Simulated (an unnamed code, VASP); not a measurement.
**Ir (dimer Ir chain): VASP beside the unnamed code**

Wanted: the spread between two codes on one cell, functional and k mesh. Of the first pair: The structure shown is the start of the unnamed-code relaxation below; VASP solves that cell, so the two are compared at the walk's first step.

Method: plane waves, with VASP 6.6.1 beside it; PBE, in the unnamed code.

### Step 1. Starting point

The cell holds 2 atoms: 2 Ir. Its edges and angles: a = 7.500 Å, b = 7.500 Å, c = 5.358 Å, α = 90.0°, β = 90.0°, γ = 90.0°. Vacuum lies along a and b. The structure's axis is c.

### Step 2. The unnamed code: relaxation, PBE

The unnamed code runs on its default PAW (the set named soft_2) files.

The two programs are compared at the cell with which this relaxation starts, whose forces are those of its first step.

input.yaml reads:

```yaml
crystal:
  lattice:
    - [7.5, 0.0, 0.0]
    - [0.0, 7.5, 0.0]
    - [0.0, 0.0, 5.358]
  atoms:
    - { symbol: Ir, position: [0.5, 0.5, 0.0] }
    - { symbol: Ir, position: [0.5, 0.5, 0.45] }
kpoints:
  mp_grid: { grid: [1, 1, 15] }
scf:
  occupations: { method: fermi_dirac, width: 0.05 }
hamiltonian:
  xc: pbe
relax:
  cell: { fix: [a, b, alpha, beta, gamma] }
  max_steps: 60
```

Command:

```console
> dft run input.yaml --threads 4 --pin off --max-ram 8192MiB --backend cpu --events-out ev --progress --plain --runs-dir out
```

Numbers of over 12 decimals in the logs are rounded to 6 here.

The program printed:

```text
Engine: dft, aarch64-unknown-linux-gnu
Pseudopotentials: kind: paw
Pseudopotential: Ir, paw, valence charge 17, recommended cutoff 420 eV (normal), Ir.paw
Functional definition: PBE
  parameter kappa = 0.804
  parameter beta = 0.066725
  exchange = pbe_x(kappa = kappa, mu = beta*pi^2/3)
  correlation = pbe_c(beta = beta)
Crystal: 2 atoms, lattice volume = 301.387 Å³
Basis set: ecut = 420 eV, 5929 PW (Γ), exchange–correlation on 108×108×72 points (8 copies of the dense FFT grid, shifted against one another)
Bands: 21, of which v1, the nominal top of the filled ones, is band 17 counted from 1 (16 counted from 0)
Symmetry: 16 space group operations
Space group: P4/mmm (ITA 123), of the structure as read, at distance tolerance 6.7e-5 Å
k-points: 8 of 15
Non-local potential: Ir, projectors of the file, l = 0: 3, l = 1: 2, l = 2: 2, l = 3: 1
PAW form: soft (Blöchl's): semilocal exchange-correlation on the pseudo side does not see the compensation charge
PAW one-centre angular grid: Ir, 590 points (default); XC on 64 Gauss nodes
Initial density: superposition of atomic densities (neutral atoms: chi_scale 0, normalization atom), corrected by the library's trained network
Initial wavefunctions: pseudopotential atomic-orbital guess
Functional: x = pbe(κ = 0.804, μ = 0.219515), c = pbe(β = 0.066725)
SCF iter   1: F=—  HF=-23861.085175 eV  |F-HF|=—  |Δ(HF+E_count)|=         —  Δρ=6.25e-3  dr2=3.82e-2  ethr=1.77e-3  ⟨swp⟩=6.1  Hψ=766  notcnv=0
preconditioner: auto → LDOS  [metal: Δε(μ)=0.036 eV  Ē_g=3.125 eV  σ=0.050 eV  W_gap=0.18  n_scr=38 (ndim 8)  ℏωp=9.1 eV  f_vac=0.680  D(μ)=14.55/eV (n_scr^D=136)  β→1.0]
SCF iter   2: F=—  HF=-23861.104718 eV  |F-HF|=—  |Δ(HF+E_count)|=   1.95e-2  Δρ=2.81e-3  dr2=8.87e-3  ethr=1.12e-4  ⟨swp⟩=2.6  Hψ=336  notcnv=0
SCF iter   3: F=—  HF=-23861.104321 eV  |F-HF|=—  |Δ(HF+E_count)|=   3.96e-4  Δρ=1.69e-3  dr2=4.25e-3  ethr=2.61e-5  ⟨swp⟩=3.0  Hψ=324  notcnv=0
SCF iter   4: F=—  HF=-23861.103358 eV  |F-HF|=—  |Δ(HF+E_count)|=   9.63e-4  Δρ=3.72e-4  dr2=2.02e-4  ethr=1.25e-5  ⟨swp⟩=1.0  Hψ=168  notcnv=0
SCF iter   5: F=—  HF=-23861.103354 eV  |F-HF|=—  |Δ(HF+E_count)|=   4.51e-6  Δρ=7.64e-5  dr2=8.74e-6  ethr=5.93e-7  ⟨swp⟩=2.9  Hψ=268  notcnv=0
SCF iter   6: F=—  HF=-23861.103111 eV  |F-HF|=—  |Δ(HF+E_count)|=   2.42e-4  Δρ=1.80e-5  dr2=1.28e-6  ethr=2.57e-8  ⟨swp⟩=2.0  Hψ=276  notcnv=0
SCF iter   7: F=—  HF=-23861.103111 eV  |F-HF|=—  |Δ(HF+E_count)|=   5.16e-8  Δρ=6.84e-6  dr2=2.54e-7  ethr=3.76e-9  ⟨swp⟩=2.2  Hψ=273  notcnv=0
SCF iter   8: F=-23861.103111 eV  HF=-23861.103111 eV  |F-HF|=9.10e-9  |Δ(HF+E_count)|=   3.35e-8  Δρ=1.38e-6  dr2=7.32e-9  ethr=2.94e-10  ⟨swp⟩=4.4  Hψ=555  notcnv=0
SCF 1 converged in 8 iterations: F = -23861.103111 eV  dr2 = 7.32e-9
  greatest PAW one-centre occupation: 1.000 electrons in one spin orbital (limit 2), on the Ir atom at site 1 (counted from 0), in its partial waves of l = 0
relax step   1: F+E_penalty+E_count = -23861.10311147 eV  Δ(F+E_penalty+E_count) = +0.000e0 eV  max|allowed force component| = 8.153e-1 eV/Å  Δτ_max = 0.0000 Å  P = -2.920 GPa  Ω = 301.387 Å³  fix = [a, b, alpha, beta, gamma]  reactions: a -0.118, b -0.118 GPa  (8 SCF iters, dr2 threshold 1.00e-7 eV, accepted)
[...]
relax step   5: F+E_penalty+E_count = -23862.80025601 eV  Δ(F+E_penalty+E_count) = -2.955e-1 eV  max|allowed force component| = 1.193e0 eV/Å  Δτ_max = 0.0329 Å  P = -1.337 GPa  Ω = 265.015 Å³  energy of the carried Pulay correction = +1.873e-3 eV  fix = [a, b, alpha, beta, gamma]  reactions: a -0.122, b -0.122 GPa  (11 SCF iters, accepted)
[...]
relax step   6: F+E_penalty+E_count = -23862.95736059 eV  Δ(F+E_penalty+E_count) = -1.571e-1 eV  max|allowed force component| = 2.387e-1 eV/Å  Δτ_max = 0.0331 Å  P = -0.307 GPa  Ω = 257.481 Å³  energy of the carried Pulay correction = +2.291e-3 eV  fix = [a, b, alpha, beta, gamma]  reactions: a -0.121, b -0.121 GPa  (7 SCF iters, dr2 threshold 2.00e-7 eV, accepted)
[...]
relax step   7: F+E_penalty+E_count = -23862.96114281 eV  Δ(F+E_penalty+E_count) = -3.782e-3 eV  max|allowed force component| = 1.062e-3 eV/Å  Δτ_max = 0.0049 Å  P = -0.083 GPa  Ω = 256.241 Å³  energy of the carried Pulay correction = +2.361e-3 eV  fix = [a, b, alpha, beta, gamma]  reactions: a -0.121, b -0.121 GPa  (5 SCF iters, dr2 threshold 2.00e-7 eV, accepted)
[...]
relax step   8: F+E_penalty+E_count = -23862.95727213 eV  Δ(F+E_penalty+E_count) = +3.871e-3 eV  max|allowed force component| = 1.126e-3 eV/Å  Δτ_max = 0.0000 Å  P = -0.085 GPa  Ω = 256.241 Å³  fix = [a, b, alpha, beta, gamma]  reactions: a -0.122, b -0.122 GPa  stress off target by 1.20e-2 GPa on what of the cell is left free  SCF on the basis re-selected at this cell (its energy is not comparable with the rows above)  (7 SCF iters)
basis re-selected at this cell: Δ(F+E_penalty+E_count) = +3.871e-3 eV, ΔP = -0.002 GPa vs the last step (what re-selecting the basis moved, of the pressure what is left beyond the Pulay correction that the steps carried, after the strain that the cell walked since its last selection, with what the two solves' SCF thresholds leave and, on support functions, any second-order correction that the steps lacked; it is no measure of the basis error at this ecutwfc). The dense FFT grid was sized anew with the basis: this SCF ran on 54×54×32 points, the steps before it on 54×54×36, so part of this shift can come from that change (see relax.cell in the input reference). [rest of the remark cut]
SCF converged after 7 iterations
Free energy (F): -23862.957272 eV
Harris-Foulkes:  -23862.957272 eV  (|F-HF|=1.82e-11)
Internal energy: -23862.885448 eV  (E = F + TS)
E sigma→0 (E₀):  -23862.921360 eV
Entropy (-TS):   -0.071824 eV (-35.912 meV/atom)
Fermi energy:    -2.294818 eV
--- Per-component energies (eV) ---
  E_band       = -1062.316229
  E_kinetic    = 1240.543444
  E_local      = -9444.277389  (includes V_loc(G=0)·N_el)
  E_nonlocal   = 153.363592
  E_hartree    = 4021.737470
  E_xc         = -527.355830
  E_vxc        = -588.070157  (∫ρ·V_xc dr)
  E_paw        = -18449.177571  (= ΣΔE_a)
  E_vpaw       = -467.350497  (= ΣTr[D̂ρ^β])
  E_aug_tail   = 0.000134  (compensation charges beyond the density's cutoff)
  E_ewald      = -857.719300
  E_smearing   = -0.071824  (= −TS)
  E_closure    = -0.000000  (closes the sum)
  Σ components = -23862.957272   (vs F -23862.957272, Δ=0.00e0)
--- Forces (eV/Å), atoms counted from 1 ---
  atom   1  Ir     0.00000000     0.00000000    -0.00112582
  atom   2  Ir     0.00000000     0.00000000     0.00112582
  max |Σ_I F_I| component: 0.00e0 eV/Å
--- Stress (GPa, compression-positive) ---
       -0.121587       0.000000       0.000000
        0.000000      -0.121587       0.000000
        0.000000       0.000000      -0.012004
  P = ⅓ Tr σ = -0.0851 GPa (-0.851 kbar)
--- Relaxed structure (7 steps of the walk, 6 accepted, 1 SCFs on fresh bases) ---
  F+E_penalty+E_count = -23862.95727213 eV   max|allowed force component| = 1.126e-3 eV/Å   (the final SCF, on the basis selected at the relaxed cell)
  cell:  # Å, volume = 256.2409 Å³
    - [7.5, 0.0, 0.0]
    - [0.0, 7.5, 0.0]
    - [0.0, 0.0, 4.555393]
  atoms:
    - { symbol: Ir, position: [0.5, 0.5, -0.024996] }
    - { symbol: Ir, position: [0.5, 0.5, 0.474996] }
```

Elapsed: 6 s, on 4 threads of Arm Neoverse V2, shared host.

### Step 3. VASP: single point, PBE, start cell, pair 1

The same cell, functional, mesh and smearing now go to VASP, with its own data sets.

Lines of VASP's logs that name or quote its potential files are left out.

INCAR reads:

```
SYSTEM = Ir
  ALGO = Normal
  EDIFF = 1E-6
  ENCUT = 520
  GGA = PE
  ISIF = 2
  ISMEAR = -1
  LASPH = .TRUE.
  LCHARG = .FALSE.
  LREAL = .FALSE.
  LWAVE = .FALSE.
  NBANDS = 16
  NELM = 100
  PREC = Accurate
  SIGMA = 0.05
```

POSCAR reads:

```
Ir
1.0
    7.5000000000      0.0000000000      0.0000000000
    0.0000000000      7.5000000000      0.0000000000
    0.0000000000      0.0000000000      5.3580000000
Ir
2
Direct
    0.5000000000      0.5000000000      0.0000000000
    0.5000000000      0.5000000000      0.4500000000
```

KPOINTS reads:

```
k-points
0
G
  1 1 15
  0 0 0
```

Potentials, in the order of the species: Ir (PBE family, release 64).

Command:

```console
> mpirun -np 1 vasp_std > vasp.out
```

The program printed:

```text
[banner, memory and clock lines left out]
POSCAR found type information on POSCAR Ir
 POSCAR found :  1 types and       2 ions
 LDA part: xc-table for (Slater+PW92), standard interpolation
 POSCAR, INCAR and KPOINTS ok, starting setup
 FFT: planning ... GRIDC
 FFT: planning ... GRID_SOFT
 FFT: planning ... GRID
 WAVECAR not read
 entering main loop
N       E                     dE             d eps       ncg     rms          rms(c)
DAV:   1     0.106999197431E+03    0.10700E+03   -0.51873E+03   256   0.776E+02
DAV:   2     0.544642199067E+01   -0.10155E+03   -0.84692E+02   328   0.176E+02
DAV:   3    -0.863073577094E+01   -0.14077E+02   -0.12916E+02   320   0.615E+01
DAV:   4    -0.894224965282E+01   -0.31151E+00   -0.30594E+00   264   0.135E+01
DAV:   5    -0.894940541066E+01   -0.71558E-02   -0.71479E-02   352   0.154E+00    0.674E+00
DAV:   6    -0.823983969225E+01    0.70957E+00   -0.21742E+00   296   0.109E+01    0.318E+00
DAV:   7    -0.821864632665E+01    0.21193E-01   -0.89473E-02   328   0.199E+00    0.192E+00
DAV:   8    -0.821497280934E+01    0.36735E-02   -0.12350E-02   264   0.831E-01    0.369E-01
DAV:   9    -0.821436606819E+01    0.60674E-03   -0.16767E-03   280   0.368E-01    0.608E-02
DAV:  10    -0.821452232502E+01   -0.15626E-03   -0.57758E-05   256   0.415E-02    0.328E-02
DAV:  11    -0.821475594785E+01   -0.23362E-03   -0.55697E-05   256   0.394E-02    0.396E-03
DAV:  12    -0.821482397340E+01   -0.68026E-04   -0.79456E-06   256   0.102E-02    0.375E-03
DAV:  13    -0.821489799521E+01   -0.74022E-04   -0.22117E-05   256   0.111E-02    0.242E-03
DAV:  14    -0.821490039022E+01   -0.23950E-05   -0.38397E-07   208   0.265E-03    0.131E-03
DAV:  15    -0.821490078295E+01   -0.39274E-06   -0.17280E-07   208   0.236E-03
   1 F= -.82149008E+01 E0= -.81525143E+01  d E =-.124773E+00
```

(Part 1 of 2 ends here.)

[Lines on the potential files, build, host, timing and source positions are cut from VASP's logs without a mark.]

[Logs are printed without paths, hosts, clocks, repeated set-up lines and the standing remarks that a program may print on its own settings, such as how far it seeks lower states.]

[Hosts, paths, dates, database ids (printed as entryN), source tags and the programs' standing remarks are cut or masked in the printed files.]

[VASP runs that did not converge can be left out without a line of their own.]
